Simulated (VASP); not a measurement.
Level of theory: PBEsol GGA, VASP's PBE PAW potentials (set 64) (plane waves; VASP 6.6.1).

VASP input:

**INCAR**
```
SYSTEM = SrSe
PREC = Accurate; ENCUT = 400; LREAL = .FALSE.
LASPH = .TRUE.
EDIFF = 1E-7; NELM = 100; ALGO = Normal
LMAXMIX = 4
ISMEAR = -5
GGA = PS
ISIF = 2
LWAVE = .FALSE.; LCHARG = .TRUE.; LORBIT = 11
NEDOS = 601
```

**KPOINTS**
```
Automatic mesh
0
G
  8 8 8
```

**POSCAR**
```
SrSe
1
    0.0000000000     3.1015092161     3.1015092161
    3.1015092161     0.0000000000     3.1015092161
    3.1015092161     3.1015092161    -0.0000000000
Sr Se
1 1
Direct
  1.0000000000   0.0000000000   0.0000000000
  0.5000000000   0.5000000000   0.5000000000
```

POTCAR, in this order: Sr_sv Se (PBE.64 set). Program: vasp_std.

**Question.** What does the run give for the energy per atom (σ→0), band gap (on the k-mesh)?

**Answer.** 
The energy per atom (σ→0) is -4.916 eV/atom and the band gap (on the k-mesh) is 2.02 eV.

**OSZICAR**
```
...
DAV:   7    -0.983718227398E+01    0.91139E-02   -0.29244E-01  1032   0.340E+00    0.166E+00
DAV:   8    -0.983129694444E+01    0.58853E-02   -0.44038E-02   836   0.108E+00    0.361E-01
DAV:   9    -0.983145634982E+01   -0.15941E-03   -0.13372E-03   884   0.264E-01    0.123E-01
DAV:  10    -0.983158798330E+01   -0.13163E-03   -0.10406E-04   808   0.810E-02    0.127E-02
DAV:  11    -0.983159627151E+01   -0.82882E-05   -0.12466E-05  1068   0.219E-02    0.164E-02
DAV:  12    -0.983159717358E+01   -0.90207E-06   -0.15493E-06   824   0.881E-03    0.476E-03
DAV:  13    -0.983159715311E+01    0.20470E-07   -0.82789E-08   672   0.227E-03
   1 F= -.98315972E+01 E0= -.98315972E+01  d E =0.000000E+00
```

The structure was generated: SrSe was put into the rock salt type (Fm-3m), which is its known phase at ambient pressure. It was relaxed first, which changed the volume by -24 % from the generated starting guess.
